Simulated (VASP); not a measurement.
**GeMo₃ (space group Pm-3n): computed properties**

Level of theory: r2SCAN meta-GGA, VASP's PBE PAW potentials (set 64) (plane waves; VASP).

```yaml
space_group: Pm-3n (223)
cell: a = 4.936 Å, b = 4.936 Å, c = 4.936 Å, α = 90.00°, β = 90.00°, γ = 90.00°
volume_per_atom: 15.03 Å³/atom
band gap (over mesh and band path): none (metal, semimetal or under 0.01 eV)
density: 9.95 g/cm³
```

```cif
data_Ge2Mo6
_chemical_formula_sum 'Ge2 Mo6'
_space_group_name_H-M_alt 'Pm-3n'
_space_group_IT_number 223
_space_group_name_Hall '-P 4n 2 3'
_cell_length_a 4.93617
_cell_length_b 4.93617
_cell_length_c 4.93617
_cell_angle_alpha 90.000
_cell_angle_beta 90.000
_cell_angle_gamma 90.000
loop_
_atom_site_label
_atom_site_type_symbol
_atom_site_symmetry_multiplicity
_atom_site_Wyckoff_symbol
_atom_site_fract_x
_atom_site_fract_y
_atom_site_fract_z
_atom_site_occupancy
Ge1 Ge 2 a 0.00000 0.00000 0.00000 1
Mo1 Mo 6 c 0.00000 0.50000 0.25000 1
```

The structure comes from a computed database's GeMo3 entry (Pm-3n); how it stands against other phases isn't given here. It was relaxed first. Symmetry was kept, so distortions that lower it aren't found.
